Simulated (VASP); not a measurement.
Data:

```
Cu
1.0
    0.00000     1.83814     1.80615
    1.81821     0.00000     1.80615
    1.81821     1.83814     0.00000
Cu
1
Direct
  0.00000   0.00000   0.00000
```

All values below come from PBE GGA, VASP's PBE PAW potentials (set 64) (plane waves; VASP 6.6.1). Run with 400 eV cut-off, 15×15×15 Γ-centred mesh, first-order Methfessel-Paxton smearing of 0.10 eV, potentials Cu.

Question: Estimate the energy per atom (σ→0), pressure, band gap (on the k-mesh) with the smallest direct gap where there is one.

Answer: 
```
Quantity                                                     Value
------------------------  ----------------------------------------
band gap (on the k-mesh)  none (metal, semimetal or under 0.01 eV)
energy per atom (σ→0)                               -3.726 eV/atom
pressure                                                 -1.67 GPa
```

Only differences to runs with the same potentials and settings are physical.

The compound is Cu in the fcc structure. The cell was not relaxed at this level, and the lattice is slightly strained from cubic to orthorhombic.
